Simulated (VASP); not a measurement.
A run of VASP 6.6.1 is set up as follows.

File INCAR:

```
SYSTEM = HfTeSe
PREC = Accurate
ENCUT = 520
EDIFF = 1E-6
ISMEAR = 0
SIGMA = 0.1
LREAL = .FALSE.
LASPH = .TRUE.
NELM = 100
ALGO = Fast
ISIF = 2
LWAVE = .FALSE.
LCHARG = .FALSE.
LDIPOL = .TRUE.
IDIPOL = 3
DIPOL = 0.5 0.5 0.404
GGA = PE
IVDW = 12
NBANDS = 31
```

KPOINTS

```
Automatic mesh
0
G
  9 9 1
  0 0 0
```

File POSCAR:

```
HfTeSe
1.0
    3.8233943580      0.0000000000      0.0000000000
   -1.9116971790      3.3111566427      0.0000000000
    0.0000000000      0.0000000000     24.2266992127
Hf Se Te
2 2 2
Direct
    0.0000000000      0.0000000000      0.2629295908
   -0.1666666667      0.6666666667      0.5553074151
    0.3333333333      0.6666666667      0.3245737084
    0.1666666667      1.3333333333      0.6169515327
    0.6666666667      0.3333333333      0.1857454852
    0.5000000000      1.0000000000      0.4781233095
```

Potentials or basis: VASP PAW PBE potentials, release 64 (Hf_pv, Se, Te).

Command:

```bash
$ cat potpaw_PBE.64/Hf_pv/POTCAR potpaw_PBE.64/Se/POTCAR potpaw_PBE.64/Te/POTCAR > POTCAR
$ mpirun -np 1 vasp_std > vasp.out
```

Predict the band gap on the k mesh.

none (metal or under the smearing width).

Estimate the dispersion energy per atom.

-0.322 eV.

Estimate the largest force.

0.062 eV/Å.

Forces in eV/Å, atoms in the order of the input:
```
Hf   0.000 -0.002  0.062
Hf   0.000  0.003 -0.017
Se   0.000 -0.026  0.013
Se   0.000  0.007 -0.036
Te   0.000 -0.003  0.019
Te   0.000  0.020 -0.040
```

Spin-orbit coupling is left out, which matters for the levels of Hf, Te.

Run time: the PBE+D3(BJ) single point behind this (6 atoms in its input) took 4.2 min of wall time on one MPI rank of Intel Xeon 6975P-C (Granite Rapids). The host was shared with other jobs, which can slow a run.
